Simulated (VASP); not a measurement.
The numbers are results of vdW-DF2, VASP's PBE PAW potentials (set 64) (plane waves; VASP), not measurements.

VASP ran on this input.

INCAR:
```
! general
SYSTEM  =Na2S
PREC    =Accurate
ENCUT   =520
LREAL   =F   ! projection in real space or not
LASPH   =T   ! aspherical one-centre terms

! electronic loop
EDIFF   =1E-7   ! SCF stop (eV)
NELM    =100   ! most electronic steps
ALGO    =Normal

! smearing
ISMEAR  =0
SIGMA   =0.05

! functional
GGA     =ML
LUSE_VDW=T
AGGAC   =0.0
ZAB_VDW =-1.8867

! ions
ISIF    =2

! output
LWAVE   =F
LCHARG  =F
```

KPOINTS:
```
Regular mesh
0
Gamma
 6 6 6
```

**POSCAR**
```
Na2S
4.7003380
  0.0000000000   0.7071068118   0.7071068118
  0.7071068118   0.0000000000   0.7071068118
  0.7071068118   0.7071068118   0.0000000000
Na S
2 1
direct
  0.2500000000   0.2500000000   0.2500000000
  0.7500000000   0.7500000000   0.7500000000
  0.0000000000   0.0000000000   0.0000000000
```

POTCAR, in this order: Na_pv S (PBE.64 set). Program: vasp_std.

The run wrote:

### OSZICAR
```
       N       E                     dE             d eps       ncg     rms          rms(c)
DAV:   1     0.151708495504E+03    0.15171E+03   -0.10587E+04   448   0.149E+03
DAV:   2     0.598511631830E+01   -0.14572E+03   -0.14282E+03   490   0.372E+02
DAV:   3    -0.551863225688E+01   -0.11504E+02   -0.11465E+02   550   0.101E+02
DAV:   4    -0.576281118824E+01   -0.24418E+00   -0.24404E+00   520   0.157E+01
DAV:   5    -0.576758936386E+01   -0.47782E-02   -0.47780E-02   568   0.221E+00    0.376E+00
DAV:   6    -0.471373279271E+01    0.10539E+01   -0.26912E+00   454   0.746E+00    0.279E+00
DAV:   7    -0.465830919781E+01    0.55424E-01   -0.25077E-01   472   0.273E+00    0.216E+00
DAV:   8    -0.464913865731E+01    0.91705E-02   -0.36314E-02   448   0.197E+00    0.796E-01
DAV:   9    -0.464904526336E+01    0.93394E-04   -0.84741E-04   598   0.229E-01    0.521E-01
DAV:  10    -0.464893569080E+01    0.10957E-03   -0.10173E-03   454   0.328E-01    0.590E-02
DAV:  11    -0.464892799807E+01    0.76927E-05   -0.95411E-05   508   0.697E-02    0.235E-02
DAV:  12    -0.464893047104E+01   -0.24730E-05   -0.71199E-06   484   0.473E-02    0.127E-02
DAV:  13    -0.464893085868E+01   -0.38764E-06   -0.10513E-06   550   0.999E-03    0.662E-03
DAV:  14    -0.464893079039E+01    0.68289E-07   -0.34153E-07   484   0.506E-03
   1 F= -.46489308E+01 E0= -.46489308E+01  d E =-.129559E-11
```

### OUTCAR
```
------------------------ aborting loop because EDIFF is reached ----------------------------------------
  FORCE on cell =-STRESS in cart. coord.  units (eV):
  Direction    XX          YY          ZZ          XY          YZ          ZX
  --------------------------------------------------------------------------------------
  Total       -0.3625293     -0.3625293     -0.3625293     -0.0000000      0.0000000     -0.0000000
  in kB       -7.9100882     -7.9100882     -7.9100882     -0.0000000      0.0000000     -0.0000000
  external PRESSURE =      -7.9100882 kB  Pullay stress =       0.0000000 kB
  volume of cell :       73.43
      direct lattice vectors                 reciprocal lattice vectors
     0.000000000  3.323641018  3.323641018    -0.150437426  0.150437426  0.150437426
     3.323641018  0.000000000  3.323641018     0.150437426 -0.150437426  0.150437426
     3.323641018  3.323641018  0.000000000     0.150437426  0.150437426 -0.150437426
 POSITION                                       TOTAL-FORCE (eV/Angst)
 -----------------------------------------------------------------------------------
      1.66182      1.66182      1.66182         0.000000      0.000000     -0.000000
      4.98546      4.98546      4.98546        -0.000000     -0.000000      0.000000
      0.00000      0.00000      0.00000         0.000000      0.000000      0.000000
 -----------------------------------------------------------------------------------
    total drift:                                0.000000      0.000000      0.000000
  FREE ENERGIE OF THE ION-ELECTRON SYSTEM (eV)
  ---------------------------------------------------
  free  energy   TOTEN  =        -4.6489307904 eV

  energy  without entropy=       -4.6489307904  energy(sigma->0) =       -4.64893079
```
(Selected blocks of OUTCAR.)

**OUTCAR**
```
 val. band max:       -0.1264346236   @ k =   0.0000   0.0000   0.0000

 cond. band min:       2.1068275454   @ k =   0.0000   0.0000   0.0000


 Fermi energy:         0.0945803897

 k-point     1 :       0.0000    0.0000    0.0000
  band No.  band energies     occupation
      1     -23.0167      2.00000
      2     -23.0167      2.00000
      3     -23.0167      2.00000
      4     -22.9725      2.00000
      5     -22.9725      2.00000
      6     -22.9725      2.00000
      7     -10.2636      2.00000
      8      -0.1264      2.00000
      9      -0.1264      2.00000
     10      -0.1264      2.00000
     11       2.1068      0.00000
     12       7.4411      0.00000
     13       7.4412      0.00000
     14       7.4412      0.00000

 k-point     2 :       0.1667    0.0000    0.0000
  band No.  band energies     occupation
      1     -23.0146      2.00000
      2     -23.0139      2.00000
      3     -23.0139      2.00000
      4     -22.9767      2.00000
      5     -22.9756      2.00000
      6     -22.9756      2.00000
      7     -10.2128      2.00000
      8      -0.6927      2.00000
      9      -0.1594      2.00000
     10      -0.1594      2.00000
     11       2.8571      0.00000
     12       6.9922      0.00000
     13       7.5389      0.00000
     14       7.5390      0.00000

 k-point     3 :       0.3333    0.0000    0.0000
  band No.  band energies     occupation
      1     -23.0087      2.00000
      2     -23.0061      2.00000
      3     -23.0061      2.00000
      4     -22.9871      2.00000
      5     -22.9840      2.00000
      6     -22.9840      2.00000
      7     -10.1080      2.00000
      8      -1.4135      2.00000
      9      -0.2223      2.00000
     10      -0.2223      2.00000
     11       3.9171      0.00000
     12       6.3708      0.00000
     13       7.1253      0.00000
     14       7.1253      0.00000

 k-point     4 :       0.5000    0.0000    0.0000
  band No.  band energies     occupation
...
```

The compound is Na2S in the antifluorite structure. This cell is one point of a volume scan, at 1.03 of the reference volume.
